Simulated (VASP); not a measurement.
Consider the following.

```
Cu3N
1.0
    3.79355     0.00000     0.00000
    0.00000     3.79355     0.00000
    0.00000     0.00000     3.79355
Cu N
3 1
Direct
  0.00000   0.00000   0.50000
  0.50000   0.00000   0.00000
  0.00000   0.50000   0.00000
  0.00000   0.00000   0.00000
```

Computed with r2SCAN meta-GGA, VASP's PBE PAW potentials (set 64) (plane waves; VASP). Settings: 520 eV cut-off, 5×5×5 Γ-centred mesh, Gaussian smearing of 0.050 eV, potentials Cu N.

Question: What does the run give for the energy per atom (σ→0)?

Answer: 
The energy per atom (σ→0) is -10.183 eV/atom.

The absolute energy has meaning only against runs of the same code, potentials and settings.

The structure comes from a computed database's Cu3N entry (Pm-3m); how it stands against other phases isn't given here. It was relaxed first. The start is the result of an earlier pass.
